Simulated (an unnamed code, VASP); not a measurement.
**Cross-check of Al14Ga6As7 (Al/GaAs(001) contact) between VASP and the unnamed code**

One calculation is typed for both programs; each brings its own data sets. How far apart do they land? Of the first pair: The structure shown is the start of the unnamed-code relaxation below; VASP solves that cell, so the two are compared at the walk's first step.

Method: plane waves, with VASP 6.6.1 beside it; PBE, in the unnamed code.

## (1) The structure

The cell holds 27 atoms: 14 Al, 7 As and 6 Ga. Cell: a = 3.997 Å, b = 3.997 Å, c = 32.374 Å, α = 90.0°, β = 90.0°, γ = 90.0°. The structure's axis is c.

## (2) the unnamed code: relaxation, PBE

The unnamed code runs on its default PAW (the set named soft_2) files.

The two programs are compared at the cell with which this relaxation starts, whose forces are those of its first step.

input.yaml reads:

```yaml
crystal:
  lattice:
    - [3.997274634, 0.0, 0.0]
    - [0.0, 3.997274634, 0.0]
    - [0.0, 0.0, 32.3744683692]
  atoms:
    - { symbol: Al, position: [0.5, 0.0, 0.0] }
    - { symbol: Al, position: [0.0, 0.5, 0.0] }
    - { symbol: Al, position: [0.0, 0.0, 0.0634011357] }
    - { symbol: Al, position: [0.5, 0.5, 0.0634011357] }
    - { symbol: Al, position: [0.5, 0.0, 0.1268022714] }
    - { symbol: Al, position: [0.0, 0.5, 0.1268022714] }
    - { symbol: Al, position: [0.0, 0.0, 0.190203407] }
    - { symbol: Al, position: [0.5, 0.5, 0.190203407] }
    - { symbol: Al, position: [0.5, 0.0, 0.2536045427] }
    - { symbol: Al, position: [0.0, 0.5, 0.2536045427] }
    - { symbol: Al, position: [0.0, 0.0, 0.3170056784] }
    - { symbol: Al, position: [0.5, 0.5, 0.3170056784] }
    - { symbol: Al, position: [0.5, 0.0, 0.3804068141] }
    - { symbol: Al, position: [0.0, 0.5, 0.3804068141] }
    - { symbol: As, position: [0.0, 0.0, 0.4282840481] }
    - { symbol: Ga, position: [0.5, 0.0, 0.4719372746] }
    - { symbol: As, position: [0.5, 0.5, 0.5155905011] }
    - { symbol: Ga, position: [0.0, 0.5, 0.5592437276] }
    - { symbol: As, position: [0.0, 0.0, 0.6028969541] }
    - { symbol: Ga, position: [0.5, 0.0, 0.6465501805] }
    - { symbol: As, position: [0.5, 0.5, 0.690203407] }
    - { symbol: Ga, position: [0.0, 0.5, 0.7338566335] }
    - { symbol: As, position: [0.0, 0.0, 0.77750986] }
    - { symbol: Ga, position: [0.5, 0.0, 0.8211630865] }
    - { symbol: As, position: [0.5, 0.5, 0.864816313] }
    - { symbol: Ga, position: [0.0, 0.5, 0.9084695394] }
    - { symbol: As, position: [0.0, 0.0, 0.9521227659] }
hamiltonian:
  xc: pbe
kpoints:
  mp_grid: { grid: [8, 8, 1] }
scf:
  occupations: { method: fermi_dirac, width: 0.05 }
  convergence: { dr2_threshold: 1.0e-09 }
output:
  eigenvalues: true
  write_potential: true
  write_density: true
  volumetric_format: npy
  elf: true
relax:
  cell: { fix: [a, b, alpha, beta, gamma] }
  f_tol: 0.02
  max_steps: 60
checkpoint:
  write: pbe.run
  compress: false
  write_wavefunctions: false
```

On the command line:

```sh
$ dft run input.yaml --threads 4 --pin off --max-ram 8192MiB --backend cpu --events-out ev --progress --plain --runs-dir out
```

Numbers of over 12 decimals in the logs are rounded to 6 here.

What it wrote:

```text
Engine: dft, aarch64-unknown-linux-gnu
Pseudopotentials: kind: paw
Pseudopotential: Al, paw, valence charge 3, recommended cutoff 420 eV (normal), Al.paw
Pseudopotential: As, paw, valence charge 15, recommended cutoff 420 eV (normal), As.paw
Pseudopotential: Ga, paw, valence charge 13, recommended cutoff 420 eV (normal), Ga.paw
Functional definition: PBE
  parameter kappa = 0.804
  parameter beta = 0.066725
  exchange = pbe_x(kappa = kappa, mu = beta*pi^2/3)
  correlation = pbe_c(beta = beta)
Crystal: 27 atoms, lattice volume = 517.286 Å³
Basis set: ecut = 420 eV, 10109 PW (Γ), exchange–correlation on 54×54×450 points (8 copies of the dense FFT grid, shifted against one another)
Bands: 140, of which v1, the nominal top of the filled ones, is band 113 counted from 1 (112 counted from 0)
Symmetry: 8 space group operations
Space group: P-4m2 (ITA 115), of the structure as read, at distance tolerance 8.0e-5 Å
k-points: 15 of 64
Non-local potential: Al, projectors of the file, l = 0: 2, l = 1: 2, l = 2: 1
Non-local potential: As, projectors of the file, l = 0: 2, l = 1: 2, l = 2: 3, l = 3: 1
Non-local potential: Ga, projectors of the file, l = 0: 2, l = 1: 2, l = 2: 3, l = 3: 1
PAW form: soft (Blöchl's): semilocal exchange-correlation on the pseudo side does not see the compensation charge
PAW one-centre angular grid: Al, 110 points (default); XC on 64 Gauss nodes
PAW one-centre angular grid: As, 590 points (default); XC on 64 Gauss nodes
PAW one-centre angular grid: Ga, 590 points (default); XC on 64 Gauss nodes
Initial density: superposition of atomic densities (neutral atoms: chi_scale 0, normalization atom), corrected by the library's trained network
Initial wavefunctions: pseudopotential atomic-orbital guess
Functional: x = pbe(κ = 0.804, μ = 0.219515), c = pbe(β = 0.066725)
SCF iter   1: F=—  HF=-64218.188345 eV  |F-HF|=—  |Δ(HF+E_count)|=         —  Δρ=2.37e-3  dr2=1.29e0  ethr=1.77e-3  ⟨swp⟩=5.9  Hψ=7903  notcnv=0  defer=82
preconditioner: auto → Kerker (q_TF=auto, 2.375 Å⁻¹)  [metal: Δε(μ)=0.023 eV  Ē_g=11.686 eV  σ=0.050 eV  W_gap=0.11  n_scr=136 (ndim 8)  ℏωp=20.3 eV  f_vac=0.009  D(μ)=8.74/eV (n_scr^D=46)]
SCF iter   2: F=—  HF=-64218.161435 eV  |F-HF|=—  |Δ(HF+E_count)|=   2.69e-2  Δρ=1.50e-3  dr2=7.15e-1  ethr=5.73e-4  ⟨swp⟩=1.1  Hψ=2423  notcnv=0  defer=140
SCF iter   3: F=—  HF=-64218.153705 eV  |F-HF|=—  |Δ(HF+E_count)|=   7.73e-3  Δρ=1.38e-3  dr2=1.39e-1  ethr=3.18e-4  ⟨swp⟩=1.5  Hψ=1923  notcnv=0  defer=158
SCF iter   4: F=—  HF=-64218.145115 eV  |F-HF|=—  |Δ(HF+E_count)|=   8.59e-3  Δρ=4.62e-4  dr2=8.44e-2  ethr=6.16e-5  ⟨swp⟩=2.0  Hψ=2178  notcnv=0  defer=164
SCF iter   5: F=—  HF=-64218.142579 eV  |F-HF|=—  |Δ(HF+E_count)|=   2.54e-3  Δρ=3.98e-4  dr2=3.33e-2  ethr=3.75e-5  ⟨swp⟩=1.0  Hψ=1878  notcnv=0  defer=164
SCF iter   6: F=—  HF=-64218.141256 eV  |F-HF|=—  |Δ(HF+E_count)|=   1.32e-3  Δρ=2.65e-4  dr2=9.61e-3  ethr=1.48e-5  ⟨swp⟩=2.0  Hψ=2098  notcnv=0  defer=164
SCF iter   7: F=—  HF=-64218.140120 eV  |F-HF|=—  |Δ(HF+E_count)|=   1.14e-3  Δρ=1.87e-4  dr2=3.54e-3  ethr=4.27e-6  ⟨swp⟩=2.0  Hψ=2612  notcnv=0  defer=164
SCF iter   8: F=—  HF=-64218.139998 eV  |F-HF|=—  |Δ(HF+E_count)|=   1.22e-4  Δρ=8.60e-5  dr2=5.10e-4  ethr=1.57e-6  ⟨swp⟩=1.9  Hψ=2104  notcnv=0  defer=159
SCF iter   9: F=—  HF=-64218.140015 eV  |F-HF|=—  |Δ(HF+E_count)|=   1.63e-5  Δρ=8.91e-5  dr2=9.91e-5  ethr=2.26e-7  ⟨swp⟩=2.0  Hψ=2991  notcnv=0  defer=159
SCF iter  10: F=—  HF=-64218.140010 eV  |F-HF|=—  |Δ(HF+E_count)|=   4.77e-6  Δρ=3.59e-5  dr2=4.29e-5  ethr=4.41e-8  ⟨swp⟩=2.0  Hψ=3005  notcnv=0  defer=160
SCF iter  11: F=—  HF=-64218.140009 eV  |F-HF|=—  |Δ(HF+E_count)|=   6.61e-7  Δρ=1.41e-5  dr2=1.14e-5  ethr=1.91e-8  ⟨swp⟩=2.0  Hψ=2188  notcnv=0  defer=160
SCF iter  12: F=—  HF=-64218.140052 eV  |F-HF|=—  |Δ(HF+E_count)|=   4.25e-5  Δρ=6.54e-6  dr2=9.13e-7  ethr=5.08e-9  ⟨swp⟩=2.0  Hψ=3227  notcnv=0  defer=202
SCF iter  13: F=—  HF=-64218.140052 eV  |F-HF|=—  |Δ(HF+E_count)|=   8.63e-8  Δρ=4.01e-6  dr2=3.07e-7  ethr=4.06e-10  ⟨swp⟩=2.0  Hψ=3597  notcnv=0  defer=202
SCF iter  14: F=—  HF=-64218.140052 eV  |F-HF|=—  |Δ(HF+E_count)|=   1.85e-8  Δρ=1.94e-6  dr2=8.21e-8  ethr=1.37e-10  ⟨swp⟩=2.0  Hψ=3577  notcnv=0  defer=202
SCF iter  15: F=—  HF=-64218.140052 eV  |F-HF|=—  |Δ(HF+E_count)|=   1.79e-8  Δρ=1.53e-6  dr2=2.72e-8  ethr=3.65e-11  ⟨swp⟩=2.0  Hψ=3020  notcnv=0  defer=202
SCF iter  16: F=—  HF=-64218.140052 eV  |F-HF|=—  |Δ(HF+E_count)|=  8.73e-10  Δρ=5.39e-7  dr2=1.17e-8  ethr=1.21e-11  ⟨swp⟩=2.0  Hψ=3114  notcnv=0  defer=202
SCF iter  17: F=—  HF=-64218.140052 eV  |F-HF|=—  |Δ(HF+E_count)|=  4.07e-10  Δρ=3.31e-7  dr2=4.66e-9  ethr=5.20e-12  ⟨swp⟩=2.0  Hψ=3007  notcnv=0  defer=202
SCF iter  18: F=—  HF=-64218.140052 eV  |F-HF|=—  |Δ(HF+E_count)|=  8.73e-11  Δρ=1.97e-7  dr2=1.79e-9  ethr=2.07e-12  ⟨swp⟩=2.0  Hψ=2882  notcnv=0  defer=202
[...]
atom  17  As     0.00000000    -0.00000000     0.00069192
  atom  18  Ga    -0.00000000     0.00000000     0.00153002
  atom  19  As     0.00000000    -0.00000000    -0.00141016
  atom  20  Ga    -0.00000000     0.00000000     0.00060077
  atom  21  As     0.00000000    -0.00000000    -0.00000000
  atom  22  Ga    -0.00000000     0.00000000    -0.00060077
  atom  23  As     0.00000000    -0.00000000     0.00141016
  atom  24  Ga    -0.00000000     0.00000000    -0.00153002
  atom  25  As     0.00000000    -0.00000000    -0.00069192
  atom  26  Ga    -0.00000000     0.00000000    -0.00117190
  atom  27  As     0.00000000    -0.00000000     0.00010195
  max |Σ_I F_I| component: 8.12e-16 eV/Å
--- Stress (GPa, compression-positive) ---
        0.875588       0.000000      -0.000000
        0.000000       0.875588       0.000000
       -0.000000       0.000000      -0.003807
  P = ⅓ Tr σ = 0.5825 GPa (5.825 kbar)
--- Band table (eV; the first three rows and the last of 15) ---
  k-point 0: bands = [... 109 lower, 7.4100, 7.6452, 7.8335, 7.9636, 7.9990, 7.9990, 8.2549, 8.7099, ... 23 higher]
  k-point 1: bands = [... 109 lower, 7.8653, 7.9486, 8.0721, 8.0920, 8.4853, 8.7208, 8.9190, 9.0118, ... 23 higher]
  k-point 2: bands = [... 109 lower, 7.5445, 7.8758, 8.2083, 8.3697, 8.4300, 8.9392, 9.1533, 9.3005, ... 23 higher]
  k-point 14: bands = [... 109 lower, 5.2953, 5.8827, 5.8827, 6.4605, 6.6676, 7.1305, 7.1305, 7.8905, ... 23 higher]
--- Relaxed structure (6 steps of the walk, 6 accepted, 2 SCFs on fresh bases) ---
  F+E_penalty+E_count = -64219.31697114 eV   max|allowed force component| = 1.963e-2 eV/Å   (the final SCF, on the basis selected at the relaxed cell)
  cell:  # Å, volume = 541.5228 Å³
    - [3.997274634, 0.0, 0]
    - [0.0, 3.997274634, 0.0]
    - [0, 0.0, 33.891341]
  atoms:
    - { symbol: Al, position: [0.500000, 0.0, 0.00408492] }
    - { symbol: Al, position: [0, 0.500000, 0.012215] }
    - { symbol: Al, position: [0, 0.0, 0.069715] }
    - { symbol: Al, position: [0.500000, 0.500000, 0.067517] }
    - { symbol: Al, position: [0.500000, 0.0, 0.128653] }
    - { symbol: Al, position: [0, 0.500000, 0.129896] }
    - { symbol: Al, position: [0, 0.0, 0.190203] }
    - { symbol: Al, position: [0.500000, 0.500000, 0.190203] }
    - { symbol: Al, position: [0.500000, 0.0, 0.250511] }
    - { symbol: Al, position: [0, 0.500000, 0.251754] }
    - { symbol: Al, position: [0, 0.0, 0.310692] }
    - { symbol: Al, position: [0.500000, 0.500000, 0.312890] }
    - { symbol: Al, position: [0.500000, 0.0, 0.368192] }
    - { symbol: Al, position: [0, 0.500000, 0.376322] }
    - { symbol: As, position: [0, 0.0, 0.427207] }
    - { symbol: Ga, position: [0.500000, 0.0, 0.474774] }
    - { symbol: As, position: [0.500000, 0.500000, 0.518019] }
    - { symbol: Ga, position: [0, 0.500000, 0.561290] }
    - { symbol: As, position: [0, 0.0, 0.604221] }
    - { symbol: Ga, position: [0.500000, 0.0, 0.647244] }
    - { symbol: As, position: [0.500000, 0.500000, 0.690203] }
    - { symbol: Ga, position: [0, 0.500000, 0.733163] }
    - { symbol: As, position: [0, 0.0, 0.776186] }
    - { symbol: Ga, position: [0.500000, 0.0, 0.819117] }
    - { symbol: As, position: [0.500000, 0.500000, 0.862388] }
    - { symbol: Ga, position: [0, 0.500000, 0.905632] }
    - { symbol: As, position: [0, 0.0, 0.953200] }
```

Wall time 5.9 min (4 threads of Arm Neoverse V2, shared host); peak memory 2.2 GiB.

Reading the cycles: dr2 is the Hartree energy of the density residual (eV), the measure of convergence; HF is the Harris–Foulkes estimate of the energy, which meets the free energy F at convergence.

[end of part 1 of 3]

[Lines on the potential files, build, host, timing and source positions are cut from VASP's logs without a mark.]

[Logs are printed without paths, hosts, clocks, repeated set-up lines and the standing remarks that a program may print on its own settings, such as how far it seeks lower states.]

[Hosts, paths, dates, database ids (printed as entryN), source tags and the programs' standing remarks are cut or masked in the printed files.]

[VASP runs that did not converge can be left out without a line of their own.]
